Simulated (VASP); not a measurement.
```yaml
crystal:
  lattice:
    - [1.90724, -3.14069, 0.00000]
    - [1.90724, 3.14069, 0.00000]
    - [0.00000, 0.00000, 5.75739]
  atoms:
    - { symbol: Mn, position: [0.00000, 0.00000, 0.50000], spin: 3.6 }
    - { symbol: Mn, position: [0.00000, 0.00000, 0.00000], spin: 3.6 }
    - { symbol: As, position: [0.33333, 0.66667, 0.25000] }
    - { symbol: As, position: [0.69326, 0.35993, 0.75000] }
```

The base run (VASP): PBE GGA, plane waves, VASP's PBE PAW potentials (set 64). Run with 400 eV cut-off, 9×9×5 Γ-centred mesh, first-order Methfessel-Paxton smearing of 0.10 eV, potentials Mn_pv As.

One setting is varied; ΔE counts from the base run. The base run took about 90 core-seconds. The timings are rough (shared machines, no repeats); factors under 2 mean little.

Pressures at a finite cut-off, here 400 eV, hold a Pulay part, which wasn't tested here.

```
setting                            cost over the base run  electronic steps  bands  ΔE (meV/atom)  pressure (GPa)
---------------------------------  ----------------------  ----------------  -----  -------------  --------------
ISPIN = 1, the spin start removed    within a factor of 2                14     22          427.3          -20.70
MAGMOM = 3.6 -3.6 0.0 0.0            within a factor of 2                15     22           31.2           -6.55
base run                                        reference                15     26            0.0           -4.69
MAGMOM = 5.6 5.6 0.0 0.0             within a factor of 2                15     28            0.0           -4.70
NUPDOWN = 7                          within a factor of 2                16     26           13.3           -1.30
NUPDOWN = 5                          within a factor of 2                15     26           57.9          -11.14
MAGMOM = 0.72 0.72 0.0 0.0           within a factor of 2                19     23            0.0           -4.69
MAGMOM = 0 0 0 0                     within a factor of 2                24     22          427.3          -20.67
NUPDOWN = 2                                 about 2 times                26     26          321.4          -18.52
NUPDOWN = 1                                 about 3 times                41     26          393.2          -19.59
NUPDOWN = 0                                 about 3 times                43     26          426.6          -20.40
```

The NUPDOWN runs start from parallel Mn moments. NUPDOWN = 0 ended in a higher state, close to the non-magnetic one: the antiparallel order (MAGMOM = 3.6 -3.6 0.0 0.0) has no net moment either and lies far lower. NUPDOWN = 1 and 2 may be higher states too: antiparallel Mn moments of unequal size, which can give the same net moment, weren't tried. Their ΔE is thus no sure measure of the lowest energy at that moment.

Left out are runs that failed, have no time on record or changed the cell.

The compound is MnAs in the NiAs type structure. The cell was not relaxed at this level, it is distorted from the ideal structure.
